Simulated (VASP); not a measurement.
The input files of a VASP run:

File KPOINTS:
```
Automatic mesh
0
Gamma
7 7 7
0 0 0
```

INCAR:
```
SYSTEM = LiCl
PREC = Accurate
ENCUT = 520
EDIFF = 1E-6
NELM = 60
ALGO = Normal
LREAL = .FALSE.
LASPH = .TRUE.
ISMEAR = 0
SIGMA = 0.05
GGA = PE
LWAVE = .FALSE.
LCHARG = .FALSE.
ISIF = 2
```

POSCAR:
```
LiCl
1
    0.0000000000     2.5700000000     2.5700000000
    2.5700000000     0.0000000000     2.5700000000
    2.5700000000     2.5700000000     0.0000000000
Li Cl
1 1
Direct
  0.0000000000   0.0000000000   0.0000000000
  0.5000000000   0.5000000000   0.5000000000
```

POTCAR, in this order: Cl Li_sv (PBE.64 set). Program: vasp_std.

The run wrote:

### standard output
```
 POSCAR found type information on POSCAR LiCl
 POSCAR found :  2 types and       2 ions
 Reading from existing POTCAR
 Reading from existing POTCAR
 WARNING: type information on POSCAR and POTCAR are incompatible
 POTCAR overwrites the type information in POSCAR
 typ   1 type information:  Li Cl
 WARNING: type information on POSCAR and POTCAR are incompatible
 POTCAR overwrites the type information in POSCAR
 typ   2 type information:  Cl Li
 LDA part: xc-table for (Slater+PW92), standard interpolation
 POSCAR, INCAR and KPOINTS ok, starting setup
 WAVECAR not read
 entering main loop
       N       E                     dE             d eps       ncg     rms          rms(c)
DAV:   1     0.369490808751E+02    0.36949E+02   -0.48218E+03   360   0.105E+03
DAV:   2    -0.475636198818E+01   -0.41705E+02   -0.40556E+02   523   0.161E+02
DAV:   3    -0.732708100922E+01   -0.25707E+01   -0.25659E+01   464   0.438E+01
DAV:   4    -0.745050713487E+01   -0.12343E+00   -0.12334E+00   599   0.730E+00
DAV:   5    -0.745141060586E+01   -0.90347E-03   -0.90344E-03   436   0.711E-01    0.238E+00
DAV:   6    -0.737989869232E+01    0.71512E-01   -0.17697E-01   412   0.245E+00    0.172E+00
DAV:   7    -0.738166057795E+01   -0.17619E-02   -0.57979E-02   503   0.156E+00    0.918E-01
DAV:   8    -0.738604032594E+01   -0.43797E-02   -0.88457E-03   410   0.796E-01    0.130E-01
DAV:   9    -0.738604782027E+01   -0.74943E-05   -0.32291E-04   494   0.161E-01    0.398E-02
DAV:  10    -0.738611160100E+01   -0.63781E-04   -0.11222E-04   393   0.961E-02    0.173E-02
DAV:  11    -0.738611768180E+01   -0.60808E-05   -0.42300E-06   559   0.206E-02    0.671E-03
DAV:  12    -0.738611858207E+01   -0.90027E-06   -0.44665E-07   367   0.630E-03
   1 F= -.73861186E+01 E0= -.73861186E+01  d E =-.318893E-21
```

### OUTCAR
```
------------------------ aborting loop because EDIFF is reached ----------------------------------------
  FORCE on cell =-STRESS in cart. coord.  units (eV):
  Direction    XX          YY          ZZ          XY          YZ          ZX
  --------------------------------------------------------------------------------------
  Total        0.0196152      0.0196152      0.0196152      0.0000000      0.0000000      0.0000000
  in kB        0.9257078      0.9257078      0.9257078      0.0000000      0.0000000      0.0000000
  external PRESSURE =       0.9257078 kB  Pullay stress =       0.0000000 kB
  volume of cell :       33.95
      direct lattice vectors                 reciprocal lattice vectors
     0.000000000  2.570000000  2.570000000    -0.194552529  0.194552529  0.194552529
     2.570000000  0.000000000  2.570000000     0.194552529 -0.194552529  0.194552529
     2.570000000  2.570000000  0.000000000     0.194552529  0.194552529 -0.194552529
  FREE ENERGIE OF THE ION-ELECTRON SYSTEM (eV)
  ---------------------------------------------------
  free  energy   TOTEN  =        -7.3861185821 eV

  energy  without entropy=       -7.3861185821  energy(sigma->0) =       -7.38611858
```
(Selected blocks of OUTCAR.)

Task: From input and log, find the fault in this run and mend it.

Result: The cause: POTCAR lists the elements in another order than POSCAR. The run ends without an error. Energy, pressure and band gap match the sound run up to numerical noise, because the two sites of rock salt are equivalent and swapping the elements gives the same crystal. In a structure with inequivalent sites, the same slip would compute another material. To mend it, use POTCAR Li_sv Cl of the PBE.64 set.

The mended run (PBE GGA, plane waves, VASP's PBE PAW potentials (set 64)) converges, and its OSZICAR ends with
```
   1 F= -.73861183E+01 E0= -.73861183E+01  d E =-.319383E-21
```

The compound is LiCl in the rock salt structure. The cell was not relaxed at this level.
